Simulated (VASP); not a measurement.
All values below come from LDA (Ceperley-Alder, Perdew-Zunger), VASP's LDA PAW potentials (set 64) (plane waves; VASP).

The input files of a VASP run:

**KPOINTS**
```
Automatic mesh
0
Gamma
6 6 6
0 0 0
```

### INCAR
```
ALGO = Normal
EDIFF = 1E-6
EDIFFG = -0.02
ENCUT = 500
IBRION = 2
ISIF = 3
ISMEAR = 0
LASPH = .True.
LCHARG = .False.
LMAXMIX = 4
LREAL = .False.
LWAVE = .False.
NELM = 100
NSW = 40
PREC = Accurate
PSTRESS = 450
SIGMA = 0.05
SYSTEM = ZnSiP2
```

### POSCAR
```
ZnSiP2
1
   -2.4849851879     2.4849851879     4.8574716521
    2.4849851879    -2.4849851879     4.8574716521
    2.4849851879     2.4849851879    -4.8574716521
Zn Si P
2 2 4
Direct
  0.0000000000   0.0000000000   0.0000000000
  0.7500000000   0.2500000000   0.5000000000
  0.5000000000   0.5000000000   0.0000000000
  0.2500000000   0.7500000000   0.5000000000
  0.8750000000   0.8662496418   0.4912496418
  0.1337503582   0.6250000000   0.0087503582
  0.3750000000   0.3837503582   0.5087503582
  0.6162496418   0.1250000000   0.9912496418
```

POTCAR, in this order: Zn Si P (LDA.64 set). Program: vasp_std.

The run wrote:

**OUTCAR**
```
 ion  position               nearest neighbor table
   1  0.000  0.000  0.000-   7 2.16   6 2.16   8 2.16   5 2.16
   2  0.750  0.250  0.500-   6 2.16   5 2.16   7 2.16   8 2.16
   3  0.500  0.500  0.000-   5 2.11   6 2.11   7 2.11   8 2.11
   4  0.250  0.750  0.500-   5 2.11   6 2.11   7 2.11   8 2.11
   5  0.875  0.866  0.491-   3 2.11   4 2.11   2 2.16   1 2.16
   6  0.134  0.625  0.009-   3 2.11   4 2.11   1 2.16   2 2.16
   7  0.375  0.384  0.509-   3 2.11   4 2.11   2 2.16   1 2.16
   8  0.616  0.125  0.991-   3 2.11   4 2.11   1 2.16   2 2.16
  LATTYP: Found a body centered tetragonal cell.
 ALAT       =     4.9699703758
 C/A-ratio  =     1.9547286140
 Subroutine PRICEL returns:
 Original cell was already a primitive cell.
 Subroutine GETGRP returns: Found  8 space group operations
The static configuration has the point symmetry S_4 .
 The point group associated with its full space group is D_2d.
The dynamic configuration has the point symmetry S_4 .
 Subroutine INISYM returns: Found  8 space group operations
 Subroutine IBZKPT returns following result:
 Found     30 irreducible k-points:

 Following reciprocal coordinates:
            Coordinates               Weight
  0.000000  0.000000  0.000000      1.000000
  0.166667  0.000000  0.000000      8.000000
  0.333333  0.000000  0.000000      8.000000
  0.500000  0.000000  0.000000      4.000000
  0.166667  0.166667  0.000000      8.000000
  0.333333  0.166667  0.000000     16.000000
  0.500000  0.166667 -0.000000     16.000000
 -0.333333  0.166667  0.000000     16.000000
 -0.166667  0.166667  0.000000      4.000000
  0.333333  0.333333  0.000000      8.000000
  0.500000  0.333333  0.000000     16.000000
 -0.333333  0.333333  0.000000      4.000000
  0.500000  0.500000  0.000000      2.000000
  0.166667  0.166667  0.166667      8.000000
  0.333333  0.166667  0.166667      8.000000
 -0.166667  0.166667  0.166667      4.000000
...
```

File OSZICAR:
```
...
DAV:  15    -0.403161322107E+02    0.10520E-05   -0.39647E-06  2044   0.151E-02    0.894E-03
DAV:  16    -0.403161317946E+02    0.41616E-06   -0.98404E-07  1267   0.112E-02
   1 F= -.66169151E+01 E0= -.66169151E+01  d E =-.661692E+01
       N       E                     dE             d eps       ncg     rms          rms(c)
DAV:   1    -0.550749885900E+02   -0.14759E+02   -0.24836E+02  2387   0.267E+02    0.419E+01
DAV:   2    -0.396848691056E+02    0.15390E+02   -0.24599E+02  2029   0.382E+02    0.239E+01
DAV:   3    -0.327119837972E+02    0.69729E+01   -0.55544E+01  2345   0.120E+02    0.111E+01
DAV:   4    -0.322447116070E+02    0.46727E+00   -0.10366E+01  2727   0.393E+01    0.599E+00
DAV:   5    -0.321256950679E+02    0.11902E+00   -0.14101E+00  2457   0.124E+01    0.439E+00
DAV:   6    -0.320728175110E+02    0.52878E-01   -0.71181E-02  2863   0.260E+00    0.262E+00
DAV:   7    -0.320450099459E+02    0.27808E-01   -0.15870E-02  2824   0.456E+00    0.550E-01
DAV:   8    -0.320462251165E+02   -0.12152E-02   -0.20643E-02  2891   0.140E+00    0.398E-01
DAV:   9    -0.320464050428E+02   -0.17993E-03   -0.17164E-03  2091   0.279E-01    0.447E-01
DAV:  10    -0.320463951403E+02    0.99025E-05   -0.13833E-05  2763   0.514E-02    0.450E-01
DAV:  11    -0.320464015597E+02   -0.64194E-05   -0.29982E-04  2380   0.393E-01    0.395E-01
DAV:  12    -0.320464570178E+02   -0.55458E-04   -0.84801E-04  2387   0.692E-01    0.375E-01
DAV:  13    -0.320465034348E+02   -0.46417E-04   -0.18977E-04  2161   0.816E-02    0.372E-01
DAV:  14    -0.320464446579E+02    0.58777E-04   -0.11393E-05  2224   0.233E-02    0.353E-01
DAV:  15    -0.320463756617E+02    0.68996E-04   -0.40731E-05  2800   0.949E-02    0.303E-01
DAV:  16    -0.320462939002E+02    0.81761E-04   -0.71287E-05  2512   0.475E-02    0.238E-01
DAV:  17    -0.320462245866E+02    0.69314E-04   -0.42546E-05  2380   0.142E-01    0.199E-01
DAV:  18    -0.320461466474E+02    0.77939E-04   -0.77438E-05  2387   0.174E-01    0.137E-01
DAV:  19    -0.320461188510E+02    0.27796E-04   -0.35993E-05  2645   0.922E-02    0.100E-01
DAV:  20    -0.320461065675E+02    0.12283E-04   -0.17672E-05  2387   0.969E-02    0.804E-02
DAV:  21    -0.320460996501E+02    0.69174E-05   -0.10902E-05  2563   0.294E-02    0.592E-02
DAV:  22    -0.320460973219E+02    0.23282E-05   -0.10525E-06  1021   0.238E-02    0.498E-02
DAV:  23    -0.320460945591E+02    0.27628E-05   -0.28272E-06  1400   0.150E-02    0.354E-02
DAV:  24    -0.320460935041E+02    0.10550E-05   -0.92036E-07  1007   0.149E-02    0.264E-02
DAV:  25    -0.320460926908E+02    0.81334E-06   -0.14130E-06   979   0.625E-03
   2 F= -.47375850E+01 E0= -.47374856E+01  d E =0.187933E+01
       N       E                     dE             d eps       ncg     rms          rms(c)
DAV:   1    -0.470550011131E+02   -0.15009E+02   -0.13425E+02  2194   0.239E+02    0.216E+01
DAV:   2    -0.399622209426E+02    0.70928E+01   -0.30866E+01  2366   0.117E+02    0.100E+01
DAV:   3    -0.392191990555E+02    0.74302E+00   -0.27740E+00  2325   0.132E+01    0.652E+00
DAV:   4    -0.388065270479E+02    0.41267E+00   -0.42321E-01  2160   0.696E+00    0.209E+00
DAV:   5    -0.387518040657E+02    0.54723E-01   -0.10049E-01  2450   0.828E+00    0.597E-01
DAV:   6    -0.387511108048E+02    0.69326E-03   -0.32717E-02  2293   0.284E+00    0.234E-01
DAV:   7    -0.387506922953E+02    0.41851E-03   -0.26409E-03  2965   0.103E+00    0.126E-01
DAV:   8    -0.387507619732E+02   -0.69678E-04   -0.72919E-04  2154   0.190E-01    0.357E-02
DAV:   9    -0.387507651853E+02   -0.32121E-05   -0.30898E-05  2550   0.115E-01    0.166E-02
DAV:  10    -0.387507636214E+02    0.15639E-05   -0.12234E-05  2487   0.102E-01    0.255E-03
DAV:  11    -0.387507636967E+02   -0.75326E-07   -0.21971E-06  1428   0.955E-03
   3 F= -.69691916E+01 E0= -.69691916E+01  d E =-.352277E+00
       N       E                     dE             d eps       ncg     rms          rms(c)
DAV:   1    -0.386584365433E+02    0.92327E-01   -0.53720E-02  2373   0.435E+00    0.453E-01
DAV:   2    -0.386551468466E+02    0.32897E-02   -0.18428E-02  2330   0.370E+00    0.183E-01
DAV:   3    -0.386547501578E+02    0.39669E-03   -0.71664E-04  2398   0.481E-01    0.103E-01
DAV:   4    -0.386545805408E+02    0.16962E-03   -0.41569E-04  1937   0.984E-02    0.218E-02
DAV:   5    -0.386545742625E+02    0.62783E-05   -0.28199E-05  2714   0.870E-02    0.174E-02
DAV:   6    -0.386545726075E+02    0.16550E-05   -0.93072E-06  2401   0.219E-02    0.872E-03
DAV:   7    -0.386545721913E+02    0.41622E-06   -0.14033E-06  1140   0.113E-02
   4 F= -.69702820E+01 E0= -.69702820E+01  d E =-.353367E+00
       N       E                     dE             d eps       ncg     rms          rms(c)
DAV:   1    -0.386156905247E+02    0.38882E-01   -0.89241E-03  2380   0.177E+00    0.185E-01
DAV:   2    -0.386151456621E+02    0.54486E-03   -0.30348E-03  2331   0.150E+00    0.743E-02
DAV:   3    -0.386150800054E+02    0.65657E-04   -0.11743E-04  2437   0.194E-01    0.424E-02
DAV:   4    -0.386150520805E+02    0.27925E-04   -0.69453E-05  1951   0.402E-02    0.904E-03
DAV:   5    -0.386150509867E+02    0.10938E-05   -0.45394E-06  1979   0.363E-02    0.702E-03
DAV:   6    -0.386150506927E+02    0.29398E-06   -0.17745E-06  1365   0.981E-03
   5 F= -.69702174E+01 E0= -.69702174E+01  d E =-.353302E+00
       N       E                     dE             d eps       ncg     rms          rms(c)
DAV:   1    -0.386046814159E+02    0.10370E-01   -0.10349E-01  1867   0.155E+00    0.241E-01
DAV:   2    -0.386051431795E+02   -0.46176E-03   -0.79654E-03  2337   0.670E-01    0.133E-01
DAV:   3    -0.386050450763E+02    0.98103E-04   -0.31812E-04  2376   0.189E-01    0.763E-02
DAV:   4    -0.386050201714E+02    0.24905E-04   -0.14901E-04  2603   0.120E-01    0.302E-02
DAV:   5    -0.386050194685E+02    0.70293E-06   -0.22227E-05  2250   0.537E-02    0.144E-02
DAV:   6    -0.386050189821E+02    0.48642E-06   -0.80690E-07  1406   0.916E-03
   6 F= -.69721533E+01 E0= -.69721533E+01  d E =-.193588E-02
       N       E                     dE             d eps       ncg     rms          rms(c)
DAV:   1    -0.386055556258E+02   -0.53616E-03   -0.18425E-04  1881   0.652E-02    0.999E-03
DAV:   2    -0.386055562375E+02   -0.61176E-06   -0.13065E-05  2329   0.293E-02    0.606E-03
DAV:   3    -0.386055560387E+02    0.19884E-06   -0.44963E-07  1126   0.856E-03
   7 F= -.69721567E+01 E0= -.69721567E+01  d E =-.193932E-02
       N       E                     dE             d eps       ncg     rms          rms(c)
DAV:   1    -0.386989298834E+02   -0.93374E-01   -0.46710E-02  2380   0.408E+00    0.421E-01
DAV:   2    -0.386960944115E+02    0.28355E-02   -0.15733E-02  2338   0.338E+00    0.171E-01
DAV:   3    -0.386957548104E+02    0.33960E-03   -0.60418E-04  2505   0.420E-01    0.979E-02
DAV:   4    -0.386956069820E+02    0.14783E-03   -0.34234E-04  2001   0.908E-02    0.202E-02
DAV:   5    -0.386956016335E+02    0.53485E-05   -0.23466E-05  2722   0.845E-02    0.163E-02
DAV:   6    -0.386956002868E+02    0.13467E-05   -0.84482E-06  2260   0.207E-02    0.780E-03
DAV:   7    -0.386956000778E+02    0.20896E-06   -0.12464E-06  1147   0.882E-03
   8 F= -.69719163E+01 E0= -.69719163E+01  d E =0.240465E-03
       N       E                     dE             d eps       ncg     rms          rms(c)
DAV:   1    -0.386372143140E+02    0.58386E-01   -0.20853E-02  2380   0.273E+00    0.281E-01
DAV:   2    -0.386359474161E+02    0.12669E-02   -0.71310E-03  2323   0.230E+00    0.114E-01
DAV:   3    -0.386357955138E+02    0.15190E-03   -0.27947E-04  2428   0.297E-01    0.646E-02
DAV:   4    -0.386357296530E+02    0.65861E-04   -0.15649E-04  2001   0.614E-02    0.135E-02
DAV:   5    -0.386357272879E+02    0.23651E-05   -0.10499E-05  2676   0.548E-02    0.109E-02
DAV:   6    -0.386357266366E+02    0.65131E-06   -0.32955E-06  1694   0.141E-02
   9 F= -.69722496E+01 E0= -.69722496E+01  d E =-.928648E-04
```

File OUTCAR:
```
------------------------ aborting loop because EDIFF is reached ----------------------------------------
  FORCE on cell =-STRESS in cart. coord.  units (eV):
  Direction    XX          YY          ZZ          XY          YZ          ZX
  --------------------------------------------------------------------------------------
  Total       31.6830501     31.6830501     31.6314107      0.0000000      0.0000000      0.0000000
  in kB      450.2781720    450.2781720    449.5442743      0.0000000      0.0000000      0.0000000
  external PRESSURE =       0.0335394 kB  Pullay stress =     450.0000000 kB
  volume of cell :      112.73
      direct lattice vectors                 reciprocal lattice vectors
    -2.434421007  2.434421007  4.755599880     0.000000000  0.205387646  0.105139207
     2.434421007 -2.434421007  4.755599880     0.205387646  0.000000000  0.105139207
     2.434421007  2.434421007 -4.755599880     0.205387646  0.205387646  0.000000000
 POSITION                                       TOTAL-FORCE (eV/Angst)
 -----------------------------------------------------------------------------------
      0.00000     -0.00000      0.00000         0.000000     -0.000000     -0.000000
      0.00000      2.43442      2.37780        -0.000000      0.000000     -0.000000
      0.00000      0.00000      4.75560        -0.000000      0.000000     -0.000000
      2.43442      0.00000      2.37780         0.000000     -0.000000      0.000000
      1.18098      1.21721      5.94450        -0.000588     -0.000000     -0.000000
      1.21721     -1.18098      3.56670        -0.000000      0.000588      0.000000
      1.25344      1.21721      1.18890         0.000588     -0.000000      0.000000
      1.21721      3.61540     -1.18890        -0.000000     -0.000588     -0.000000
 -----------------------------------------------------------------------------------
    total drift:                                0.000004      0.000004      0.000004
  FREE ENERGIE OF THE ION-ELECTRON SYSTEM (eV)
  ---------------------------------------------------
  free  energy   TOTEN  =       -38.6357266366 eV

  energy  without entropy=      -38.6357266365  energy(sigma->0) =      -38.63572664
  enthalpy is  TOTEN    =        -6.9722495910 eV   P V=       31.6634770456

 reached required accuracy - stopping structural energy minimisation
```
(Selected blocks of OUTCAR.)

### CONTCAR
```
ZnSiP2
   1.00000000000000
    -2.4344210070761134    2.4344210070761134    4.7555998803095134
     2.4344210070761134   -2.4344210070761134    4.7555998803095134
     2.4344210070761134    2.4344210070761134   -4.7555998803095134
  Zn              Si              P
     2     2     4
Direct
     0.0000000000000000    0.0000000000000000    0.0000000000000000
     0.7500000000000000    0.2500000000000000    0.5000000000000000
     0.5000000000000000    0.5000000000000000    0.0000000000000000
     0.2500000000000000    0.7500000000000000    0.5000000000000000
     0.8750000000000000    0.8675587405148556    0.4925587405148556
     0.1324412594851444    0.6250000000000000    0.0074412594851444
     0.3750000000000000    0.3824412594851444    0.5074412594851444
     0.6175587405148556    0.1250000000000000    0.9925587405148556
```

**OUTCAR**
```
 val. band max:        8.0113945048   @ k =   0.0000   0.0000   0.0000

 cond. band min:       8.4003717762   @ k =   0.0000   0.0000   0.0000


 Fermi energy:         8.2066200073

 k-point     1 :       0.0000    0.0000    0.0000
  band No.  band energies     occupation
      1      -7.4387      2.00000
      2      -3.4455      2.00000
      3      -3.4455      2.00000
      4      -3.4254      2.00000
      5      -1.9336      2.00000
      6      -0.6393      2.00000
      7      -0.5778      2.00000
      8      -0.5262      2.00000
      9      -0.5262      2.00000
     10      -0.3603      2.00000
     11      -0.2487      2.00000
     12      -0.0989      2.00000
     13      -0.0186      2.00000
     14       0.1311      2.00000
     15       0.1311      2.00000
     16       0.3650      2.00000
     17       1.4954      2.00000
     18       2.2329      2.00000
     19       2.2329      2.00000
     20       2.6394      2.00000
     21       3.0542      2.00000
     22       4.4193      2.00000
     23       4.4193      2.00000
     24       7.8709      2.00000
     25       7.8709      2.00000
     26       8.0114      2.00000
     27       8.4004      0.00000
     28       9.2145      0.00000
     29      11.2727      0.00000
     30      11.3304      0.00000
     31      11.3304      0.00000

 k-point     2 :       0.1667    0.0000    0.0000
  band No.  band energies     occupation
      1      -7.2617      2.00000
      2      -3.8453      2.00000
      3      -3.6026      2.00000
      4      -3.5262      2.00000
      5      -1.6643      2.00000
      6      -0.7170      2.00000
      7      -0.6401      2.00000
      8      -0.5141      2.00000
      9      -0.5050      2.00000
     10      -0.4486      2.00000
     11      -0.2566      2.00000
     12      -0.1622      2.00000
     13      -0.1046      2.00000
     14       0.0038      2.00000
     15       0.2866      2.00000
     16       0.6368      2.00000
     17       1.5690      2.00000
...
```

Energy and stress use the plane-wave basis of the starting cell.

The compound is ZnSiP2 in the chalcopyrite structure. This run relaxes it under an external pressure of 45 GPa. Symmetry was kept, so distortions that lower it aren't found.
